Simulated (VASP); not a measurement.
VASP input:

### INCAR
```
# general
SYSTEM  = MnSb
PREC    = Accurate
ENCUT   = 500
LREAL   = F
LASPH   = T

# electronic loop
EDIFF   = 1E-6
NELM    = 100
ALGO    = Normal
LMAXMIX = 4

# smearing
ISMEAR  = 1
SIGMA   = 0.1

# functional
GGA     = PS

# spin
ISPIN   = 2
MAGMOM  = 2*2.8 2*-0.1

# ions
IBRION  = 2
NSW     = 40
ISIF    = 3
EDIFFG  = -0.02
PSTRESS = 50

# output
LWAVE   = F
LCHARG  = F
LORBIT  = 10
```

### KPOINTS
```
kpoints
0
gamma
  9 9 6
0 0 0
```

File POSCAR:
```
MnSb
1
    1.9914678612    -3.4493235907     0.0000000000
    1.9914678612     3.4493235907     0.0000000000
    0.0000000000     0.0000000000     5.4473024095
Mn Sb
2 2
Direct
  0.0000000000   0.0000000000   0.5000000000
  0.0000000000   0.0000000000   0.0000000000
  0.3333330000   0.6666670000   0.2500000000
  0.6666670000   0.3333330000   0.7500000000
```

POTCAR, in this order: Mn_pv Sb (PBE.64 set). Program: vasp_std.

Translate this PBEsol calculation to Quantum ESPRESSO's pw.x.

One equivalent input (not run):
```
&CONTROL
  calculation = 'vc-relax'
  pseudo_dir = './pseudo'
  outdir = './out'
  tprnfor = .true.
  tstress = .true.
  nstep = 40
  forc_conv_thr = 0.00078
/
&SYSTEM
  ibrav = 0
  nat = 4
  ntyp = 2
  ecutwfc = 96
  occupations = 'smearing'
  smearing = 'methfessel-paxton'
  degauss = 0.00735
  input_dft = 'pbesol'
  nspin = 2
  starting_magnetization(1) = 0.28
  starting_magnetization(2) = -0.01
/
&ELECTRONS
  conv_thr = 7.3e-08
  electron_maxstep = 100
/
&IONS
/
&CELL
  press = 50
/
ATOMIC_SPECIES
  Mn 54.938 Mn.upf
  Sb 121.760 Sb.upf
CELL_PARAMETERS angstrom
     1.9914679   -3.4493236    0.0000000
     1.9914679    3.4493236    0.0000000
     0.0000000    0.0000000    5.4473024
ATOMIC_POSITIONS crystal
  Mn   0.0000000  0.0000000  0.5000000
  Mn   0.0000000  0.0000000  0.0000000
  Sb   0.3333330  0.6666670  0.2500000
  Sb   0.6666670  0.3333330  0.7500000
K_POINTS automatic
  9 9 6 0 0 0
```
Limits of the translation: the potentials are each code's own (VASP's PAW set, PseudoDojo norm-conserving files in pw.x), so ENCUT and ecutwfc are chosen apart and not converted; conv_thr bounds pw.x's estimated SCF error, while EDIFF bounds the energy change between steps; starting_magnetization is a fraction of the valence charge and MAGMOM a moment in μB, so they match only roughly; forc_conv_thr acts on force components and is met together with etot_conv_thr.

The compound is MnSb in the NiAs type structure. This run relaxes it under an external pressure of 5 GPa. Symmetry was kept, so distortions that lower it aren't found.
